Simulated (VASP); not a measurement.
ZrO$_{2}$ (fluorite): the mBJ gap over mesh and path against the volume, with the cell scaled uniformly; PBEsol's own equilibrium is at 10.843 Å³/atom. VASP (PAW), 520 eV cut-off, 8×8×8 Γ-centred mesh, Gaussian smearing of 0.050 eV, potentials Zr_sv O. mBJ is a potential without an energy functional, so only the levels count. Fit the value as a straight line in ln V.

| V (Å³/atom) | mBJ gap over mesh and path (eV) |
|---|---|
| 9.542 | 4.885 |
| 9.867 | 4.797 |
| 10.193 | 4.706 |
| 10.518 | 4.615 |
| 10.843 | 4.522 |
| 11.169 | 4.430 |

Q: Fit the rows as the text says and predict the value at 11.494.

A: The slope against ln V is -2.89 eV, the volume deformation potential of this gap. The line misses the rows by up to 0.007 and gives 4.353 at 11.494. The run gave 4.336, -0.017 from the line.

Left out are failed runs and those whose mesh is unfit for this quantity.

The compound is ZrO2 in the fluorite structure, the high-temperature cubic form, which is unstable at 0 K; the monoclinic form is the stable one.
